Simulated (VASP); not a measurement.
# A point defect in GePt

How easily does a point defect form in GePt? The host is relaxed first, then a supercell is run with and without the defect. The start is a cell from a database of measured crystal structures.

Program: VASP 6.6.1. Level of theory: PBE; plane waves and PAW (Pt, Ge). Results are calculated unless marked as measured.

### Step 1. The starting structure

It takes space group Pnma (No. 62, orthorhombic). The conventional cell has a = 5.719 Å, b = 3.697 Å, c = 6.084 Å, α = 90.00°, β = 90.00°, γ = 90.00°. Nearest to Pt lie 6 Ge at 2.48 to 2.65 Å. Nearest to Ge lie 6 Pt at 2.48 to 2.65 Å. Farther neighbours are not listed.

Structure file:

```cif
data_structure
_symmetry_space_group_name_H-M 'P 1'
_symmetry_Int_Tables_number 1
_cell_length_a 5.7190
_cell_length_b 3.6970
_cell_length_c 6.0840
_cell_angle_alpha 90.000
_cell_angle_beta 90.000
_cell_angle_gamma 90.000
_cell_volume 128.63
loop_
_atom_site_label
_atom_site_type_symbol
_atom_site_fract_x
_atom_site_fract_y
_atom_site_fract_z
_atom_site_occupancy
Pt1 Pt 0.00050 0.75000 0.80920 1
Pt2 Pt 0.49950 0.25000 0.30920 1
Pt3 Pt 0.50050 0.75000 0.69080 1
Pt4 Pt 0.99950 0.25000 0.19080 1
Ge5 Ge 0.81500 0.75000 0.41000 1
Ge6 Ge 0.68500 0.25000 0.91000 1
Ge7 Ge 0.31500 0.75000 0.09000 1
Ge8 Ge 0.18500 0.25000 0.59000 1
```

### Step 2. The host at zero pressure

First cell and atoms are relaxed at a raised cutoff, so that later runs start from this functional's own cell.

INCAR

```
SYSTEM = GePt
PREC = Accurate
ENCUT = 350
EDIFF = 1E-06
NELM = 120
ISMEAR = 0
SIGMA = 0.05
LREAL = .FALSE.
ALGO = Normal
GGA = PE
NBANDS = 36
LASPH = .TRUE.
LORBIT = 11
LWAVE = .FALSE.
LCHARG = .FALSE.
KPAR = 4
IBRION = 2
NSW = 40
ISIF = 3
EDIFFG = -0.02
POTIM = 0.4
```

POSCAR

```
GePt
1.0
    5.7190000000      0.0000000000      0.0000000000
    0.0000000000      3.6970000000      0.0000000000
    0.0000000000      0.0000000000      6.0840000000
Pt Ge
4 4
Direct
    0.0005000000      0.7500000000      0.8092000000
    0.4995000000      0.2500000000      0.3092000000
    0.5005000000      0.7500000000      0.6908000000
    0.9995000000      0.2500000000      0.1908000000
    0.8150000000      0.7500000000      0.4100000000
    0.6850000000      0.2500000000      0.9100000000
    0.3150000000      0.7500000000      0.0900000000
    0.1850000000      0.2500000000      0.5900000000
```

KPOINTS

```
Automatic mesh
0
Gamma
4 5 3
0 0 0
```

PAW data sets: Pt and Ge (PBE family, release 64).

On the command line:

```sh
$ mpirun -np 4 vasp_std
```

The log of the run:

```text
[banner, memory and clock lines left out]
running    4 mpi-ranks, on    1 nodes
 distrk:  each k-point on    1 cores,    4 groups
 distr:  one band on    1 cores,    1 groups

 POSCAR found type information on POSCAR PtGe
 POSCAR found :  2 types and       8 ions
 LDA part: xc-table for (Slater+PW92), standard interpolation
 POSCAR, INCAR and KPOINTS ok, starting setup
 FFT: planning ... GRIDC
 FFT: planning ... GRID_SOFT
 FFT: planning ... GRID
 WAVECAR not read
 entering main loop
       N       E                     dE             d eps       ncg     rms          rms(c)
DAV:   1     0.220583317037E+03    0.22058E+03   -0.20588E+04  1296   0.103E+03
DAV:   2    -0.371193855891E+02   -0.25770E+03   -0.24935E+03  1524   0.228E+02
DAV:   3    -0.476825887528E+02   -0.10563E+02   -0.10374E+02  1568   0.431E+01
DAV:   4    -0.478235681102E+02   -0.14098E+00   -0.14036E+00  1524   0.514E+00
DAV:   5    -0.478257198044E+02   -0.21517E-02   -0.21505E-02  1492   0.628E-01    0.214E+01
DAV:   6    -0.462217095698E+02    0.16040E+01   -0.79389E+00  1436   0.167E+01    0.101E+01
DAV:   7    -0.460305337098E+02    0.19118E+00   -0.64423E-01  1428   0.476E+00    0.538E+00
DAV:   8    -0.459725328766E+02    0.58001E-01   -0.11538E-01  1468   0.181E+00    0.495E-01
DAV:   9    -0.459715198192E+02    0.10131E-02   -0.60808E-03  1500   0.406E-01    0.242E-01
DAV:  10    -0.459715745735E+02   -0.54754E-04   -0.13138E-03  1448   0.174E-01    0.631E-02
DAV:  11    -0.459715401639E+02    0.34410E-04   -0.11879E-04  1500   0.586E-02    0.130E-02
DAV:  12    -0.459715442997E+02   -0.41358E-05   -0.10471E-05  1432   0.159E-02    0.105E-02
DAV:  13    -0.459715426167E+02    0.16830E-05   -0.82486E-07   804   0.483E-03    0.178E-03
DAV:  14    -0.459715426167E+02   -0.23647E-10   -0.13839E-07   752   0.200E-03
   1 F= -.45971543E+02 E0= -.45968637E+02  d E =-.459715E+02
 curvature:   0.00 expect dE= 0.000E+00 dE for cont linesearch  0.000E+00
 trial: gam= 0.00000 g(F)=  0.277E-02 g(S)=  0.668E+00 ort = 0.000E+00 (trialstep = 0.100E+01)
 search vector abs. value=  0.671E+00
 bond charge predicted
       N       E                     dE             d eps       ncg     rms          rms(c)
DAV:   1    -0.508981248254E+02   -0.49266E+01   -0.83314E+01  1320   0.576E+01    0.148E+01
DAV:   2    -0.462270692751E+02    0.46711E+01   -0.21943E+01  1312   0.306E+01    0.755E+00
DAV:   3    -0.460263345195E+02    0.20073E+00   -0.10158E+00  1344   0.524E+00    0.450E+00
DAV:   4    -0.459717932717E+02    0.54541E-01   -0.45477E-01  1388   0.215E+00    0.477E-01
DAV:   5    -0.459625873993E+02    0.92059E-02   -0.61570E-02  1364   0.125E+00    0.527E-01
DAV:   6    -0.459621444328E+02    0.44297E-03   -0.72729E-03  1464   0.507E-01    0.175E-01
DAV:   7    -0.459622552079E+02   -0.11078E-03   -0.18793E-04  1512   0.632E-02    0.310E-02
DAV:   8    -0.459622522769E+02    0.29310E-05   -0.33220E-05  1440   0.245E-02    0.114E-02
DAV:   9    -0.459622535926E+02   -0.13158E-05   -0.23143E-06  1084   0.801E-03    0.349E-03
DAV:  10    -0.459622532219E+02    0.37077E-06   -0.32186E-07   728   0.236E-03
   2 F= -.45962253E+02 E0= -.45960053E+02  d E =0.928939E-02
[... from here on, the cycles between the ionic steps are left out ...]
   3 F= -.46126059E+02 E0= -.46123668E+02  d E =-.154516E+00
   4 F= -.46126049E+02 E0= -.46123655E+02  d E =-.154506E+00
   5 F= -.46129204E+02 E0= -.46126824E+02  d E =-.315488E-02
   6 F= -.46135190E+02 E0= -.46132939E+02  d E =-.914173E-02
   7 F= -.46130905E+02 E0= -.46128995E+02  d E =-.485635E-02
   8 F= -.46136226E+02 E0= -.46134117E+02  d E =-.101771E-01
   9 F= -.46137417E+02 E0= -.46135486E+02  d E =-.119125E-02
  10 F= -.46137421E+02 E0= -.46135496E+02  d E =-.119518E-02
  11 F= -.46137647E+02 E0= -.46135755E+02  d E =-.225950E-03
 trial-energy change:   -0.000226  1 .order   -0.000222   -0.001393    0.000949
 step:   0.7424(harm=  0.7392)  dis= 0.00215  next Energy=   -46.137838 (dE=-0.417E-03)
 bond charge predicted
       N       E                     dE             d eps       ncg     rms          rms(c)
DAV:   1    -0.461390258192E+02   -0.13791E-02   -0.33350E-02  1328   0.103E+00    0.200E-01
DAV:   2    -0.461379591882E+02    0.10666E-02   -0.44681E-03  1396   0.418E-01    0.711E-02
DAV:   3    -0.461378758882E+02    0.83300E-04   -0.24296E-04  1476   0.842E-02    0.369E-02
DAV:   4    -0.461378450850E+02    0.30803E-04   -0.10039E-04  1456   0.419E-02    0.102E-02
DAV:   5    -0.461378448104E+02    0.27457E-06   -0.81635E-06  1452   0.150E-02
  12 F= -.46137845E+02 E0= -.46135945E+02  d E =-.423937E-03
 curvature:  -0.77 expect dE=-0.552E-04 dE for cont linesearch -0.223E-06
 trial: gam=-0.00420 g(F)=  0.666E-04 g(S)=  0.505E-05 ort = 0.260E-04 (trialstep = 0.114E+01)
 search vector abs. value=  0.715E-04
 reached required accuracy - stopping structural energy minimisation
```

The job ended after 51 s (4 MPI ranks of Intel Xeon 6975P-C (Granite Rapids), shared host; peak memory 0.8 GiB).

The logs omit lines about the potential files and the build; timing stands in the text.

OUTCAR, selected parts (step 2):

```text
ion  position               nearest neighbor table
   1  0.001  0.750  0.809-   7 2.48   8 2.51   8 2.51   5 2.65   6 2.65   6 2.65   3 2.95   3 2.95
                             4 2.97   4 2.97
   2  0.499  0.250  0.309-   8 2.48   7 2.51   7 2.51   6 2.65   5 2.65   5 2.65   4 2.95   4 2.95
                             3 2.97   3 2.97
   3  0.501  0.750  0.691-   5 2.48   6 2.51   6 2.51   7 2.65   8 2.65   8 2.65   1 2.95   1 2.95
                             2 2.97   2 2.97
   4  0.999  0.250  0.191-   6 2.48   5 2.51   5 2.51   8 2.65   7 2.65   7 2.65   2 2.95   2 2.95
                             1 2.97   1 2.97
   5  0.815  0.750  0.410-   3 2.48   4 2.51   4 2.51   1 2.65   2 2.65   2 2.65
   6  0.685  0.250  0.910-   4 2.48   3 2.51   3 2.51   2 2.65   1 2.65   1 2.65
   7  0.315  0.750  0.090-   1 2.48   2 2.51   2 2.51   3 2.65   4 2.65   4 2.65
   8  0.185  0.250  0.590-   2 2.48   1 2.51   1 2.51   4 2.65   3 2.65   3 2.65

  LATTYP: Found a simple orthorhombic cell.
 ALAT       =     3.6970000000
 B/A-ratio  =     1.5469299432
 C/A-ratio  =     1.6456586421

 Subroutine GETGRP returns: Found  8 space group operations
 (whereof  2 operations were pure point group operations)

The static configuration has the point symmetry S_2 .
 The point group associated with its full space group is D_2h.

 Found     18 irreducible k-points:

   k-points           NKPTS =     18   k-points in BZ     NKDIM =     18   number of bands    NBANDS=     36

   dimension x,y,z NGX =    36 NGY =   24 NGZ =   40
   dimension x,y,z NGXF=    72 NGYF=   48 NGZF=   80

   ENCUT  =  350.0 eV  25.72 Ry    5.07 a.u.   8.72  5.64  9.28*2*pi/ulx,y,z

   NELECT =      56.0000    total number of electrons

 k-points in reciprocal lattice and weights: Automatic mesh
   0.00000000  0.00000000  0.00000000       0.017
   0.25000000  0.00000000  0.00000000       0.033
   0.50000000  0.00000000  0.00000000       0.017
   0.00000000  0.20000000  0.00000000       0.033
   0.25000000  0.20000000  0.00000000       0.067
   0.50000000  0.20000000  0.00000000       0.033
   0.00000000  0.40000000  0.00000000       0.033
   0.25000000  0.40000000  0.00000000       0.067
   0.50000000  0.40000000  0.00000000       0.033
[...]
0.25000000  0.40000000  0.33333333       0.133
   0.50000000  0.40000000  0.33333333       0.067

 average (electrostatic) potential at core
       1 -66.3629       2 -66.3629       3 -66.3629       4 -66.3629       5 -28.9458
       6 -28.9458       7 -28.9458       8 -28.9458

 E-fermi :   8.2968

 k-point     1 :       0.0000    0.0000    0.0000
  band No.  band energies     occupation
    ...
     24       5.6955      2.00000
     25       5.8350      2.00000
     26       6.8498      2.00000
     27       7.0421      2.00000
     28       7.3300      2.00000
     29       8.8884      0.00000
     30       9.0518      0.00000
     31      11.2602      0.00000
     32      11.4985      0.00000
     33      11.5787      0.00000
    ...

 k-point     2 :       0.2500    0.0000    0.0000
  band No.  band energies     occupation
    ...
     24       5.7123      2.00000
     25       5.7366      2.00000
     26       6.3907      2.00000
     27       7.4217      2.00000
     28       7.9668      2.00000
     29       9.3075      0.00000
     30       9.9914      0.00000
     31      10.3874      0.00000
     32      11.1348      0.00000
     33      11.3668      0.00000
    ...

 k-point     3 :       0.5000    0.0000    0.0000
  band No.  band energies     occupation
    ...
     24       5.6891      2.00000
     25       5.8673      2.00000
     26       5.8673      2.00000
     27       8.2033      1.99187
     28       8.2033      1.99187
     29       9.6696      0.00000
     30       9.6696      0.00000
     31      10.5346      0.00000
     32      10.5346      0.00000
     33      12.2572      0.00000
    ...

  Total       -0.0122568     -0.0272154      0.0124501      0.0000000      0.0000000      0.0000000
  in kB       -0.1453210     -0.3226755      0.1476125      0.0000000      0.0000000      0.0000000
  external PRESSURE =      -0.1067947 kB  Pullay stress =       0.0000000 kB

  energy-cutoff  :      350.00
  volume of cell :      135.13
      direct lattice vectors                 reciprocal lattice vectors
     5.840998333 -0.000000000  0.000000000     0.171203610  0.000000000  0.000000000
    -0.000000000  3.729874465  0.000000000     0.000000000  0.268105538  0.000000000
     0.000000000  0.000000000  6.202656585     0.000000000  0.000000000  0.161221242

 POSITION                                       TOTAL-FORCE (eV/Angst)
 -----------------------------------------------------------------------------------
      0.01529      2.79741      4.99971        -0.019266      0.000000     -0.005208
      2.90521      0.93247      1.89838         0.019266     -0.000000     -0.005208
      2.93579      2.79741      4.30428        -0.019266      0.000000      0.005208
      5.82571      0.93247      1.20295         0.019266     -0.000000      0.005208
      4.74599      2.79741      2.56529         0.000261     -0.000000     -0.005772
      4.01550      0.93247      5.66662        -0.000261      0.000000     -0.005772
      1.82549      2.79741      0.53604         0.000261     -0.000000      0.005772
      1.09501      0.93247      3.63737        -0.000261      0.000000      0.005772
 -----------------------------------------------------------------------------------
    total drift:                               -0.000000      0.000000     -0.000000

  FREE ENERGIE OF THE ION-ELECTRON SYSTEM (eV)
  ---------------------------------------------------
  free  energy   TOTEN  =       -46.1378448104 eV

  energy  without entropy=      -46.1340449758  energy(sigma->0) =      -46.13594489

 reached required accuracy - stopping structural energy minimisation

 total charge
# of ion       s       p       d       tot
------------------------------------------
    1        0.643   0.576   8.159   9.378
    2        0.643   0.576   8.159   9.378
    3        0.643   0.576   8.159   9.378
    4        0.643   0.576   8.159   9.378
    5        1.127   1.094   0.114   2.335
    6        1.127   1.094   0.114   2.335
    7        1.127   1.094   0.114   2.335
    8        1.127   1.094   0.114   2.335
--------------------------------------------------
tot          7.082   6.682  33.088  46.852

[... 3 further parts left out ...]
```

The k-mesh is coarse for a metal. The data set Ge keeps the semicore shell frozen, which is cheaper and a little less accurate. The run keeps the 8 symmetry operations of its start, so it cannot find a distortion of lower symmetry.

Step by step:

```csv
step,energy less that of the first step (eV),largest force (eV/Å),pressure (GPa),volume (Å³)
1,0.0000,0.1120,8.46,128.63
2,0.0093,0.2495,-7.12,141.70
3,-0.1545,0.1214,-0.04,134.80
4,-0.1545,0.1190,0.10,134.67
5,-0.1577,0.0920,0.10,134.73
6,-0.1636,0.0606,0.09,134.92
7,-0.1594,0.1563,0.12,135.29
8,-0.1647,0.0520,0.10,135.03
9,-0.1659,0.0217,-0.28,135.37
10,-0.1659,0.0197,-0.31,135.39
11,-0.1661,0.0257,0.21,134.96
12,-0.1663,0.0200,-0.01,135.13
```

```
conventional cell, symmetrised  before  after  change
                         a (Å)   5.719  5.841  +2.1 %
                         b (Å)   3.697  3.730  +0.9 %
                         c (Å)   6.084  6.203  +2.0 %
              volume (Å³/atom)   16.08  16.89  +5.1 %
```

The atoms that moved most (Å, as changes of fractional coordinates times the final cell):

```csv
atom,dx,dy,dz,length
Ge5,-0.014,0.000,0.022,0.026
Ge7,-0.014,0.000,-0.022,0.026
Ge8,0.014,0.000,-0.022,0.026
Ge6,0.014,0.000,0.022,0.026
Pt4,-0.012,0.000,0.019,0.023
Pt3,0.012,0.000,0.019,0.023
Pt1,0.012,0.000,-0.019,0.023
Pt2,-0.012,0.000,-0.019,0.023
```

The relaxed structure:

```cif
data_structure
_symmetry_space_group_name_H-M 'P 1'
_symmetry_Int_Tables_number 1
_cell_length_a 5.8410
_cell_length_b 3.7299
_cell_length_c 6.2027
_cell_angle_alpha 90.000
_cell_angle_beta 90.000
_cell_angle_gamma 90.000
_cell_volume 135.13
loop_
_atom_site_label
_atom_site_type_symbol
_atom_site_fract_x
_atom_site_fract_y
_atom_site_fract_z
_atom_site_occupancy
Pt1 Pt 0.00262 0.75000 0.80606 1
Pt2 Pt 0.49738 0.25000 0.30606 1
Pt3 Pt 0.50262 0.75000 0.69394 1
Pt4 Pt 0.99738 0.25000 0.19394 1
Ge5 Ge 0.81253 0.75000 0.41358 1
Ge6 Ge 0.68747 0.25000 0.91358 1
Ge7 Ge 0.31253 0.75000 0.08642 1
Ge8 Ge 0.18747 0.25000 0.58642 1
```

Numbers from this step:

- electronic cycles: 86
- electrons: 56
- free energy (TOTEN): -46.14 eV
- energy at zero smearing: -46.14 eV
- Fermi energy: 8.297 eV
- labelled metallic, from the levels on this mesh: yes

The run ended after 12 ionic steps, 0.166 eV below its first step, once forces and stress met EDIFFG = -0.02.

(Continued in part 2 of 4.)

[Lines on the potential files, build, host, timing and source positions are cut from VASP's logs without a mark.]

[Logs are printed without paths, hosts, clocks, repeated set-up lines and the standing remarks that a program may print on its own settings, such as how far it seeks lower states.]

[Hosts, paths, dates, database ids (printed as entryN), source tags and the programs' standing remarks are cut or masked in the printed files.]

[In band tables of VASP the shares of atoms and orbitals are scaled to a sum of 1 inside the atoms' spheres.]

[Runs that stopped without an error message from VASP are left out.]
